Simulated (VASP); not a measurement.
Here is a VASP 6.6.1 calculation.

The input INCAR:

```
SYSTEM = TaMo2N2
ALGO = Normal
EDIFF = 1E-6
ENCUT = 520
GGA = PE
ISIF = 2
ISMEAR = -1
LASPH = .True.
LCHARG = .False.
LREAL = .False.
LWAVE = .False.
NBANDS = 32
NELM = 100
PREC = Accurate
SIGMA = 0.1
```

KPOINTS

```
k-points
0
Gamma
  5 5 2
  0 0 0
```

Contents of POSCAR:

```
TaMo2N2
1.0
    3.0336900000     -0.0038940000     -0.0170330000
   -0.0038940000      3.0467010000      0.0079800000
   -0.0431210000      0.0202020000      7.7086220000
Mo Ta N
2 1 2
Direct
    0.0380854857      0.5038511235      0.8967222648
    0.5210126684      0.0155070134      0.0888323053
    0.9272353674      0.4864900489      0.3221926577
    0.9776407703      0.4614044945      0.6354518547
    0.4556635218      0.9822945964      0.3522138725
```

Potentials or basis: VASP PAW PBE potentials, release 64 (Mo_sv, Ta_pv, N).

Launch:

```bash
$ cat potpaw_PBE.64/Mo_sv/POTCAR potpaw_PBE.64/Ta_pv/POTCAR potpaw_PBE.64/N/POTCAR > POTCAR
$ mpirun -np 1 vasp_std > vasp.out
```

**Question.** What does it give for the pressure?

**Answer.** 2.9 GPa.

**Question.** What does it give for the band gap on the k mesh?

**Answer.** None (metal or under the smearing width).

Stress tensor (GPa, compression positive):
```
 8.95  0.25  3.74
 0.25  9.23  0.58
 3.74  0.58 -9.50
```

Caveat: the k mesh is coarse (spacing up to 0.41 Å⁻¹), so the values aren't converged. The run has no spin-orbit coupling, so splittings on Ta are missing.

Run time: the PBE single point behind this (5 atoms in its input) took 81 s (wall time) on one MPI rank of Intel Xeon Platinum 8259CL (Skylake/Cascade Lake). The host was shared with other jobs.
